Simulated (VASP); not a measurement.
All values below come from optB86b-vdW, VASP's PBE PAW potentials (set 64) (plane waves; VASP).

VASP ran on this input.

**POSCAR**
```
Ni3Al
1
    3.5420606904     0.0000000000     0.0000000000
    0.0000000000     3.5420606904     0.0000000000
   -0.0000000000     0.0000000000     3.5420606904
Al Ni
1 3
Direct
  0.0000000000   0.0000000000   0.0000000000
  0.0000000000   0.5000000000   0.5000000000
  0.5000000000   0.0000000000   0.5000000000
  0.5000000000   0.5000000000   0.0000000000
```

**INCAR**
```
# general
SYSTEM   = Ni3Al
PREC     = Accurate
ENCUT    = 520   # plane-wave cut-off (eV)
LREAL    = F   # projection in real space or not
LASPH    = T   # aspherical one-centre terms
ICHARG   = 11   # fixed density

# electronic loop
EDIFF    = 1E-7
NELM     = 100
ALGO     = Normal   # blocked Davidson
LMAXMIX  = 4

# smearing
ISMEAR   = 0   # Gaussian
SIGMA    = 0.05   # width (eV)

# functional
GGA      = MK
LUSE_VDW = T
AGGAC    = 0.0
PARAM1   = 0.1234
PARAM2   = 1.0

# spin
ISPIN    = 2   # spin-polarised
MAGMOM   = -0.0 0.2 0.2 0.2

# output
LWAVE    = F
LCHARG   = F
LORBIT   = 11   # lm-projected
```

File KPOINTS:
```
k-points along high-symmetry lines
15
Line-mode
Reciprocal
  0.000000   0.000000   0.000000 ! GAMMA
  0.000000   0.500000   0.000000 ! X

  0.000000   0.500000   0.000000 ! X
  0.500000   0.500000   0.000000 ! M

  0.500000   0.500000   0.000000 ! M
  0.000000   0.000000   0.000000 ! GAMMA

  0.000000   0.000000   0.000000 ! GAMMA
  0.500000   0.500000   0.500000 ! R

  0.500000   0.500000   0.500000 ! R
  0.000000   0.500000   0.000000 ! X

  0.500000   0.500000   0.500000 ! R
  0.500000   0.500000   0.000000 ! M
```

POTCAR, in this order: Al Ni (PBE.64 set). Program: vasp_std. Read from the step before: CHGCAR.

Output of the run:

### OUTCAR
```
 ion  position               nearest neighbor table
   1  0.000  0.000  0.000-   2 2.50   3 2.50   4 2.50   2 2.50   3 2.50   2 2.50   4 2.50   2 2.50
                             3 2.50   4 2.50   3 2.50   4 2.50
   2  0.000  0.500  0.500-   1 2.50   3 2.50   4 2.50   1 2.50   4 2.50   1 2.50   3 2.50   1 2.50
                             3 2.50   4 2.50   4 2.50   3 2.50
   3  0.500  0.000  0.500-   1 2.50   2 2.50   4 2.50   1 2.50   4 2.50   2 2.50   4 2.50   4 2.50
                             1 2.50   2 2.50   1 2.50   2 2.50
   4  0.500  0.500  0.000-   1 2.50   2 2.50   3 2.50   2 2.50   3 2.50   1 2.50   3 2.50   3 2.50
                             1 2.50   2 2.50   2 2.50   1 2.50
  LATTYP: Found a simple cubic cell.
 ALAT       =     3.5420606904
 Subroutine PRICEL returns:
 Original cell was already a primitive cell.
 Subroutine GETGRP returns: Found 48 space group operations
The static configuration has the point symmetry O_h .
The dynamic configuration has the point symmetry O_h .
The overall configuration has the point symmetry O_h .
 Subroutine INISYM returns: Found 48 space group operations
   k-points           NKPTS =     90   k-points in BZ     NKDIM =     90   number of bands    NBANDS=     20
   number of dos      NEDOS =    301   number of ions     NIONS =      4
   total plane-waves  NPLWV =  21952
   dimension x,y,z NGX =    28 NGY =   28 NGZ =   28
   dimension x,y,z NGXF=    56 NGYF=   56 NGZF=   56
   ions per type =               1   3
   PREC   = accura    normal or accurate (medium, high low for compatibility)
   ISTART =      0    job   : 0-new  1-cont  2-samecut
   ICHARG =     11    charge: 1-file 2-atom 10-const
   ISPIN  =      2    spin polarized calculation?
   LNONCOLLINEAR =      F non collinear calculations
   LSORBIT =      F    spin-orbit coupling
   INIWAV =      1    electr: 0-lowe 1-rand  2-diag
   ENCUT  =  520.0 eV  38.22 Ry    6.18 a.u.   6.59  6.59  6.59*2*pi/ulx,y,z
   NELM   =    100;   NELMIN=  2; NELMDL= -5     # of ELM steps
   EDIFF  = 0.1E-06   stopping-criterion for ELM
   LREAL  =      F    real-space projection
   NLSPLINE    = F    spline interpolate recip. space projectors
   LMAXMIX     =    4 max onsite mixed and CHGCAR
   VOSKOWN=      0    Vosko Wilk Nusair interpolation
   EDIFFG = 0.1E-05   stopping-criterion for IOM
   NSW    =      0    number of steps for IOM
   NBLOCK =      1;   KBLOCK =      1    inner block; outer block
   IBRION =     -1    ionic relax: 0-MD 1-quasi-New 2-CG
   NFREE  =      0    steps in history (QN), initial steepest desc. (CG)
   ISIF   =      2    stress and relaxation
   ISYM   =      2    0-nonsym 1-usesym 2-fastsym
   TEIN   =    0.0    initial temperature
   TEBEG  =    0.0;   TEEND  =   0.0 temperature during run
   SMASS  =  -3.00    Nose mass-parameter (am)
   PSTRESS=    0.0 pullay stress
   NELECT =      33.0000    total number of electrons
   EFERMI =   0.00;   METHOD = LEGACY
   ISMEAR =     0;   SIGMA  =   0.05  broadening in eV -4-tet -1-fermi 0-gaus
   IALGO  =     38    algorithm
   LDIAG  =      T    sub-space diagonalisation (order eigenvalues)
   IMIX   =      4    mixing-type and parameters
     AMIX     =   0.40;   BMIX     =  1.00
     AMIX_MAG =   1.60;   BMIX_MAG =  1.00
     AMIN     =   0.10
   GGA     = MK    functional components
   VOSKOWN =     0    Vosko Wilk Nusair interpolation
   LHFCALC =     F    Hartree Fock is set to
   LHFONE  =     F    Hartree Fock one center treatment
   AEXX    =    0.0000 exact exchange contribution
   LUSE_VDW   =     T    switch on vdW DFT
   IVDW    =     0    specifies the selected vdW correction
   LEPSILON=     F    determine dielectric tensor
   LRPA    =     F    only Hartree local field effects (RPA)
  energy-cutoff  :      520.00
  volume of cell :       44.44
      direct lattice vectors                 reciprocal lattice vectors
     3.542060690  0.000000000  0.000000000     0.282321532  0.000000000  0.000000000
     0.000000000  3.542060690  0.000000000     0.000000000  0.282321532  0.000000000
     0.000000000  0.000000000  3.542060690     0.000000000  0.000000000  0.282321532
 k-point     1 :   0.0000 0.0000 0.0000  plane waves:    1213
 k-point     2 :   0.0000 0.0357 0.0000  plane waves:    1213
...
```

OSZICAR:
```
       N       E                     dE             d eps       ncg     rms          rms(c)
DAV:   1     0.194800913422E+03    0.19480E+03   -0.15062E+04  7216   0.215E+03
DAV:   2    -0.255791613302E+01   -0.19736E+03   -0.19124E+03  7220   0.367E+02
DAV:   3    -0.114527233095E+02   -0.88948E+01   -0.83969E+01  7772   0.104E+02
DAV:   4    -0.116494500024E+02   -0.19673E+00   -0.18882E+00  8604   0.133E+01
DAV:   5    -0.116552600469E+02   -0.58100E-02   -0.58076E-02  9168   0.212E+00
DAV:   6    -0.116555383811E+02   -0.27833E-03   -0.27833E-03 10344   0.408E-01
DAV:   7    -0.116555431472E+02   -0.47661E-05   -0.47655E-05  9236   0.424E-02
DAV:   8    -0.116555432286E+02   -0.81383E-07   -0.81765E-07  5976   0.446E-03
   1 F= -.11655543E+02 E0= -.11652475E+02  d E =-.613575E-02  mag=     0.0002
```

**OUTCAR**
```



 magnetization (x)

# of ion       s       p       d       tot
------------------------------------------
    1       -0.000  -0.000   0.000  -0.000
    2       -0.000  -0.000   0.000   0.000
    3       -0.000  -0.000   0.000   0.000
    4       -0.000  -0.000   0.000   0.000
--------------------------------------------------
tot         -0.000  -0.000   0.000   0.000
```
(Selected blocks of OUTCAR.)

**OUTCAR**
```
 val. band max:        9.6503886912   @ k =   0.0714   0.5000   0.0714

 cond. band min:       9.6561938356   @ k =   0.2500   0.2500   0.0000



 spin component 1

 k-point     1 :       0.0000    0.0000    0.0000
  band No.  band energies     occupation
      1      -0.4399      1.00000
      2       5.2720      1.00000
      3       5.9833      1.00000
      4       5.9833      1.00000
      5       6.3932      1.00000
      6       6.3932      1.00000
      7       6.3932      1.00000
      8       8.3094      1.00000
      9       8.3094      1.00000
     10       8.3094      1.00000
     11       9.1125      1.00000
     12       9.1125      1.00000
     13       9.4849      1.00000
     14       9.7390      0.00775
     15       9.7390      0.00775
     16       9.7390      0.00775
     17      10.4823      0.00000
     18      10.4823      0.00000
     19      10.4823      0.00000
     20      16.3010      0.00000

 k-point     2 :       0.0000    0.0357    0.0000
  band No.  band energies     occupation
      1      -0.4242      1.00000
      2       5.2774      1.00000
      3       5.9736      1.00000
      4       5.9935      1.00000
      5       6.3956      1.00000
      6       6.3956      1.00000
      7       6.3971      1.00000
      8       8.3002      1.00000
      9       8.3002      1.00000
     10       8.3051      1.00000
     11       9.1036      1.00000
     12       9.1127      1.00000
     13       9.4790      1.00000
     14       9.6810      0.21790
     15       9.6810      0.21789
     16       9.7391      0.00774
     17      10.4121      0.00000
     18      10.5610      0.00000
     19      10.5610      0.00000
     20      16.3281      0.00000

 k-point     3 :       0.0000    0.0714    0.0000
  band No.  band energies     occupation
      1      -0.3769      1.00000
      2       5.2926      1.00000
      3       5.9439      1.00000
      4       6.0238      1.00000
...
```

The density is held fixed in this step, so its total energy and stress have no physical meaning.

The compound is Ni3Al in the L1_2 structure. It was relaxed first. The density read here has practically no magnetic moment, so these are the bands of a non-magnetic metal, whereas real Ni3Al is a weak ferromagnet at low temperature. The small starting moments (0.2 μB per Ni) don't rule out a magnetic solution at this level.
